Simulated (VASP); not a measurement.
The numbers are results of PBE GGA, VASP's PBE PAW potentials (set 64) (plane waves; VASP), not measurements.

VASP ran on this input.

**POSCAR**
```
ZrN
1
    0.0000000000     2.2978447759     2.2978447759
    2.2978447759     0.0000000000     2.2978447759
    2.2978447759     2.2978447759     0.0000000000
Zr N
1 1
Direct
  0.0000000000   0.0000000000   0.0000000000
  0.5000000000   0.5000000000   0.5000000000
```

**KPOINTS**
```
Automatic mesh
0
Gamma
14 14 14
0 0 0
```

**INCAR**
```
PREC = Accurate
ENCUT = 520   # plane-wave cut-off (eV)
ISMEAR = 1
ALGO = Normal   # blocked Davidson
NELM = 100
EDIFF = 1E-7
LCHARG = .FALSE.
LASPH = .TRUE.
LMAXMIX = 4   # l cut-off of mixed one-centre charges
SYSTEM = ZrN
GGA = PE   # PBE
SIGMA = 0.1   # width (eV)
LREAL = .FALSE.   # projection in real space or not
LWAVE = .FALSE.
ISIF = 2   # forces and stress, cell fixed
```

POTCAR, in this order: Zr_sv N (PBE.64 set). Program: vasp_std.

Output

OSZICAR:
```
       N       E                     dE             d eps       ncg     rms          rms(c)
DAV:   1     0.130524002091E+03    0.13052E+03   -0.94818E+03  2504   0.141E+03
DAV:   2    -0.168998507654E+02   -0.14742E+03   -0.13969E+03  2964   0.369E+02
DAV:   3    -0.235582776105E+02   -0.66584E+01   -0.65120E+01  3364   0.759E+01
DAV:   4    -0.238341831491E+02   -0.27591E+00   -0.27570E+00  3492   0.142E+01
DAV:   5    -0.238394083180E+02   -0.52252E-02   -0.52248E-02  3324   0.178E+00    0.219E+01
DAV:   6    -0.204540988571E+02    0.33853E+01   -0.17754E+01  3076   0.337E+01    0.910E+00
DAV:   7    -0.203887172086E+02    0.65382E-01   -0.12238E+00  3256   0.869E+00    0.625E+00
DAV:   8    -0.203734907582E+02    0.15226E-01   -0.21996E-01  2972   0.427E+00    0.102E+00
DAV:   9    -0.203666621050E+02    0.68287E-02   -0.57823E-02  3192   0.156E+00    0.436E-01
DAV:  10    -0.203663790671E+02    0.28304E-03   -0.43129E-03  2900   0.740E-01    0.211E-01
DAV:  11    -0.203663630032E+02    0.16064E-04   -0.30334E-04  2884   0.205E-01    0.354E-02
DAV:  12    -0.203663593220E+02    0.36812E-05   -0.66031E-06  3504   0.262E-02    0.777E-03
DAV:  13    -0.203663594621E+02   -0.14009E-06   -0.58194E-07  2968   0.761E-03    0.172E-03
DAV:  14    -0.203663593681E+02    0.94018E-07   -0.48910E-08  1668   0.202E-03
   1 F= -.20366359E+02 E0= -.20366015E+02  d E =-.103390E-02
```

### OUTCAR
```
------------------------ aborting loop because EDIFF is reached ----------------------------------------
  FORCE on cell =-STRESS in cart. coord.  units (eV):
  Direction    XX          YY          ZZ          XY          YZ          ZX
  --------------------------------------------------------------------------------------
  Total        0.0157453      0.0157453      0.0157453      0.0000000      0.0000000      0.0000000
  in kB        1.0396092      1.0396092      1.0396092      0.0000000      0.0000000      0.0000000
  external PRESSURE =       1.0396092 kB  Pullay stress =       0.0000000 kB
  volume of cell :       24.27
      direct lattice vectors                 reciprocal lattice vectors
     0.000000000  2.297844776  2.297844776    -0.217595203  0.217595203  0.217595203
     2.297844776  0.000000000  2.297844776     0.217595203 -0.217595203  0.217595203
     2.297844776  2.297844776  0.000000000     0.217595203  0.217595203 -0.217595203
  FREE ENERGIE OF THE ION-ELECTRON SYSTEM (eV)
  ---------------------------------------------------
  free  energy   TOTEN  =       -20.3663593681 eV

  energy  without entropy=      -20.3653254632  energy(sigma->0) =      -20.36601473
```
(Selected blocks of OUTCAR.)

File OUTCAR:
```
 val. band max:       11.8913880707   @ k =   0.5000   0.2143   0.0000

 cond. band min:      11.9036479117   @ k =   0.3571   0.1429   0.0714


 Fermi energy:        11.8960634327

 k-point     1 :       0.0000    0.0000    0.0000
  band No.  band energies     occupation
      1     -37.7355      2.00000
      2     -15.3633      2.00000
      3     -15.3633      2.00000
      4     -15.3633      2.00000
      5      -4.3610      2.00000
      6       9.2345      2.00000
      7       9.2345      2.00000
      8       9.2345      2.00000
      9      11.4806      2.00000
     10      11.4806      2.00000
     11      11.4806      2.00000
     12      13.4443     -0.00000

 k-point     2 :       0.0714    0.0000    0.0000
  band No.  band energies     occupation
      1     -37.7288      2.00000
      2     -15.4256      2.00000
      3     -15.3679      2.00000
      4     -15.3679      2.00000
      5      -4.2588      2.00000
      6       8.7945      2.00000
      7       8.9370      2.00000
      8       8.9370      2.00000
      9      11.6338      2.00131
     10      11.6358      2.00145
     11      11.6358      2.00145
     12      13.8210     -0.00000

 k-point     3 :       0.1429    0.0000    0.0000
  band No.  band energies     occupation
      1     -37.7100      2.00000
      2     -15.5962      2.00000
      3     -15.3808      2.00000
      4     -15.3808      2.00000
      5      -3.9729      2.00000
      6       7.8464      2.00000
      7       8.3000      2.00000
      8       8.3000      2.00000
      9      11.9108      0.75328
     10      12.0294     -0.06780
     11      12.0294     -0.06780
     12      14.7492      0.00000

 k-point     4 :       0.2143    0.0000    0.0000
  band No.  band energies     occupation
      1     -37.6828      2.00000
      2     -15.8324      2.00000
      3     -15.3994      2.00000
      4     -15.3994      2.00000
      5      -3.5573      2.00000
      6       6.7884      2.00000
...
```

The compound is ZrN in the rock salt structure. It was relaxed first. The electron count is odd and the run is not spin-polarised, which forces a metal.
